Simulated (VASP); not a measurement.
**VASP 6.6.1 run: LuP**

INCAR

```
PREC = Medium
LCHARG = .FALSE.
GGA = PE
IBRION = -1
NELECT = 15
EDIFF = 1E-7
ENCUT = 520
LREAL = .FALSE.
ISMEAR = -1
NBANDS = 14
LASPH = .TRUE.
ISIF = 2
SIGMA = 0.02
NSW = 0
LWAVE = .FALSE.
NELM = 120
```

KPOINTS

```
KPOINTS created by Atomic Simulation Environment
0
Gamma
8 8 8
0 0 0
```

POSCAR

```
Lu P
 1.0000000000000000
     0.0000000000000000    3.0687482069316721    3.0687482069316721
     3.0687482069316721    0.0000000000000000    3.0687482069316721
     3.0687482069316721    3.0687482069316721    0.0000000000000000
 Lu  P
   1   1
Cartesian
  0.0000000000000000  0.0000000000000000 -0.0000000000000000
  1.5343741034658360  1.5343741034658360  1.5343741034658360
```

The recommended PBE PAW datasets give the neutral cell 14 valence electrons.

Command

```
mpirun -np 1 vasp_std
```

Question: Predict the outcome of this run.

Answer: It converged. Results: pressure 13.7 GPa.

OSZICAR

```
N       E                     dE             d eps       ncg     rms          rms(c)
DAV:   1     0.493237868573E+02    0.49324E+02   -0.64478E+03  1218   0.103E+03
DAV:   2    -0.693686824492E+01   -0.56261E+02   -0.52469E+02  1396   0.390E+02
DAV:   3    -0.934250761565E+01   -0.24056E+01   -0.23941E+01  1302   0.538E+01
DAV:   4    -0.936703498109E+01   -0.24527E-01   -0.24515E-01  1140   0.403E+00
DAV:   5    -0.936759341748E+01   -0.55844E-03   -0.55820E-03  1216   0.572E-01    0.231E+01
DAV:   6    -0.864123447750E+01    0.72636E+00   -0.19470E+00  1374   0.102E+01    0.145E+01
DAV:   7    -0.865842723255E+01   -0.17193E-01   -0.29871E-01  1368   0.549E+00    0.478E+00
DAV:   8    -0.865662646751E+01    0.18008E-02   -0.27054E-02  1366   0.158E+00    0.454E-01
DAV:   9    -0.865685726265E+01   -0.23080E-03   -0.13175E-03  1070   0.264E-01    0.846E-02
DAV:  10    -0.865699287556E+01   -0.13561E-03   -0.16845E-04  1282   0.113E-01    0.330E-02
DAV:  11    -0.865701060603E+01   -0.17730E-04   -0.24238E-05  1242   0.535E-02    0.118E-02
DAV:  12    -0.865701161270E+01   -0.10067E-05   -0.24009E-06  1264   0.133E-02    0.951E-03
DAV:  13    -0.865701192324E+01   -0.31054E-06   -0.42554E-07  1290   0.603E-03    0.233E-03
DAV:  14    -0.865701177905E+01    0.14419E-06   -0.31084E-08   736   0.258E-03    0.596E-04
DAV:  15    -0.865701177640E+01    0.26572E-08   -0.11392E-08   574   0.367E-03
   1 F= -.86570118E+01 E0= -.86564861E+01  d E =-.105134E-02
```

The cell is charged and sits in a uniform background.

On sound settings PBE gives a gap of 1.70 eV on its mesh and a pressure of 0.7 GPa for the intended cell.

Cost: the VASP run behind this (2 atoms in its input) took 12 s of wall time on one MPI rank of Intel Xeon Platinum 8488C. The host was shared with other jobs.
